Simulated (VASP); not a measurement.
An input for Quantum ESPRESSO's pw.x (written as the equivalent of a VASP run, and not itself run):

```
&CONTROL
  calculation = 'scf'
  pseudo_dir = './pseudo'
  outdir = './out'
  tprnfor = .true.
  tstress = .true.
/
&SYSTEM
  ibrav = 0
  nat = 2
  ntyp = 2
  ecutwfc = 58
  occupations = 'smearing'
  smearing = 'gaussian'
  degauss = 0.003675
  input_dft = 'pbe'
/
&ELECTRONS
  conv_thr = 7.3e-09
  electron_maxstep = 100
/
ATOMIC_SPECIES
  Cs 132.905 Cs.upf
  Cl 35.450 Cl.upf
CELL_PARAMETERS angstrom
     4.2090082   -0.0000000    0.0000000
     0.0000000    4.2090082    0.0000000
    -0.0000000    0.0000000    4.2090082
ATOMIC_POSITIONS crystal
  Cs   0.0000000  0.0000000 -0.0475171
  Cl   0.5000000  0.5000000  0.5000000
K_POINTS automatic
  6 6 6 0 0 0
```

**Question.** Translate this input to VASP (INCAR, KPOINTS, POSCAR, choice of POTCAR).

**Answer.** Several could match; the one computed here: 
POSCAR:
```
CsCl
1
    4.2090081579    -0.0000000000     0.0000000000
    0.0000000000     4.2090081579     0.0000000000
   -0.0000000000     0.0000000000     4.2090081579
Cs Cl
1 1
Direct
  0.0000000000   0.0000000000  -0.0475171329
  0.5000000000   0.5000000000   0.5000000000
```

**INCAR**
```
# general
SYSTEM  = CsCl
PREC    = Accurate
ENCUT   = 480   # plane-wave cut-off (eV)
LREAL   = .False.   # projection in real space or not
LASPH   = .True.   # aspherical one-centre terms

# electronic loop
EDIFF   = 1E-7   # SCF stop (eV)
NELM    = 100   # most electronic steps
ALGO    = Normal   # blocked Davidson
LMAXMIX = 4

# smearing
ISMEAR  = 0
SIGMA   = 0.05   # width (eV)

# functional
GGA     = PE

# ions
ISIF    = 2

# output
LWAVE   = .False.
LCHARG  = .False.
```

**KPOINTS**
```
Automatic mesh
0
Gamma
6 6 6
0 0 0
```

POTCAR, in this order: Cs_sv Cl (PBE.64 set). Program: vasp_std.

Limits of the translation: the potentials are each code's own (VASP's PAW set, PseudoDojo norm-conserving files in pw.x), so ENCUT and ecutwfc are chosen apart and not converted; conv_thr bounds pw.x's estimated SCF error, while EDIFF bounds the energy change between steps.

The compound is CsCl in the CsCl type structure. This cell was strained or had an atom moved on purpose.
